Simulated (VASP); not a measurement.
These are PBE GGA with D3 dispersion (Becke-Johnson damping), VASP's PBE PAW potentials (set 64) (plane waves; VASP) values and carry that method's errors.

Input for VASP

**INCAR**
```
GGA=PE   ! PBE
LMAXMIX=4   ! l cut-off of mixed one-centre charges
SYSTEM=MnAs
ISPIN=2   ! spin-polarised
LASPH=.TRUE.
LCHARG=.FALSE.
ALGO=Normal   ! blocked Davidson
NELM=100   ! most electronic steps
ENCUT=520
ICHARG=11
PREC=Accurate
LWAVE=.FALSE.
LREAL=.FALSE.   ! projection in real space or not
IVDW=12
SIGMA=0.05   ! width (eV)
LORBIT=11
EDIFF=1E-7
MAGMOM=2*2.8 2*-0.1
ISMEAR=0
```

**KPOINTS**
```
k-points along high-symmetry lines
10
Line-mode
Reciprocal
  0.000000   0.000000   0.000000 ! GAMMA
  0.000000   0.500000   0.000000 ! M

  0.000000   0.500000   0.000000 ! M
 -0.333333   0.666667   0.000000 ! K

 -0.333333   0.666667   0.000000 ! K
  0.000000   0.000000   0.000000 ! GAMMA

  0.000000   0.000000   0.000000 ! GAMMA
  0.000000   0.000000   0.500000 ! A

  0.000000   0.000000   0.500000 ! A
  0.000000   0.500000   0.500000 ! L

  0.000000   0.500000   0.500000 ! L
 -0.333333   0.666667   0.500000 ! H

 -0.333333   0.666667   0.500000 ! H
  0.000000   0.000000   0.500000 ! A

  0.000000   0.500000   0.500000 ! L
  0.000000   0.500000   0.000000 ! M

 -0.333333   0.666667   0.500000 ! H
 -0.333333   0.666667   0.000000 ! K
```

POSCAR:
```
MnAs
1
    1.8003547523    -3.1183054490     0.0000000000
    1.8003547523     3.1183054490    -0.0000000000
    0.0000000000     0.0000000000     5.4310245145
Mn As
2 2
Direct
  1.0000000000   0.0000000000   0.5000000000
  1.0000000000   0.0000000000   0.0000000000
  0.3333330000   0.6666670000   0.2500000000
  0.6666670000   0.3333330000   0.7500000000
```

POTCAR, in this order: Mn_pv As (PBE.64 set). Program: vasp_std. Read from the step before: CHGCAR.

Output

**OSZICAR**
```
       N       E                     dE             d eps       ncg     rms          rms(c)
DAV:   1     0.337892691513E+03    0.33789E+03   -0.20303E+04  9424   0.159E+03
DAV:   2    -0.999240271862E+01   -0.34789E+03   -0.33685E+03  9125   0.437E+02
DAV:   3    -0.274907287250E+02   -0.17498E+02   -0.16881E+02 10608   0.106E+02
DAV:   4    -0.278388838365E+02   -0.34816E+00   -0.34684E+00  9602   0.140E+01
DAV:   5    -0.278436243577E+02   -0.47405E-02   -0.47400E-02 10156   0.186E+00
DAV:   6    -0.278437732373E+02   -0.14888E-03   -0.14888E-03  9607   0.319E-01
DAV:   7    -0.278437798047E+02   -0.65675E-05   -0.65678E-05 10192   0.641E-02
DAV:   8    -0.278437801283E+02   -0.32362E-06   -0.32378E-06  9239   0.137E-02
DAV:   9    -0.278437801471E+02   -0.18714E-07   -0.17547E-07  6924   0.315E-03
   1 F= -.29498537E+02 E0= -.29496193E+02  d E =-.468863E-02  mag=     5.2422
```

### OUTCAR
```



 magnetization (x)

# of ion       s       p       d       tot
------------------------------------------
    1        0.034   0.023   2.608   2.665
    2        0.034   0.023   2.608   2.665
    3        0.004  -0.104   0.006  -0.094
    4        0.004  -0.104   0.006  -0.094
--------------------------------------------------
tot          0.075  -0.162   5.228   5.141
```
(Selected blocks of OUTCAR.)

OUTCAR:
```
 val. band max:        8.0023043334   @ k =   0.0000   0.0000   0.1111

 cond. band min:       8.0072374222   @ k =  -0.3333   0.6667   0.3889



 spin component 1

 k-point     1 :       0.0000    0.0000    0.0000
  band No.  band energies     occupation
      1     -41.6787      1.00000
      2     -41.6787      1.00000
      3     -41.6620      1.00000
      4     -41.6620      1.00000
      5     -41.5127      1.00000
      6     -41.3496      1.00000
      7      -5.9270      1.00000
      8      -2.8653      1.00000
      9       0.9951      1.00000
     10       3.5417      1.00000
     11       3.5417      1.00000
     12       4.4456      1.00000
     13       5.0676      1.00000
     14       5.0676      1.00000
     15       5.3843      1.00000
     16       5.3843      1.00000
     17       6.4923      1.00000
     18       6.4923      1.00000
     19       8.0980      0.00371
     20       8.6475      0.00000
     21       8.6476      0.00000
     22       9.8612      0.00000
     23      11.4307      0.00000
     24      11.4307      0.00000
     25      11.9669      0.00000

 k-point     2 :       0.0000    0.0556    0.0000
  band No.  band energies     occupation
      1     -41.6790      1.00000
      2     -41.6788      1.00000
      3     -41.6624      1.00000
      4     -41.6621      1.00000
      5     -41.5126      1.00000
      6     -41.3496      1.00000
      7      -5.8851      1.00000
      8      -2.8598      1.00000
      9       1.0443      1.00000
     10       3.5302      1.00000
     11       3.5543      1.00000
     12       4.4367      1.00000
     13       5.0253      1.00000
     14       5.0445      1.00000
     15       5.3385      1.00000
     16       5.4015      1.00000
     17       6.4714      1.00000
     18       6.4907      1.00000
     19       8.0876      0.00862
     20       8.4023      0.00000
     21       8.5865      0.00000
     22       9.9286      0.00000
...
```

The density is held fixed in this step, so its total energy and stress have no physical meaning. The site moments are summed over the k-points of the path, not over an even mesh, so they are only rough. This ferromagnetic state is a metal: the "val. band max" and "cond. band min" lines only give the sampled levels just below and above the Fermi level, not the edges of a gap.

The compound is MnAs in the NiAs type structure. It was relaxed first, which changed the volume by -11 %.
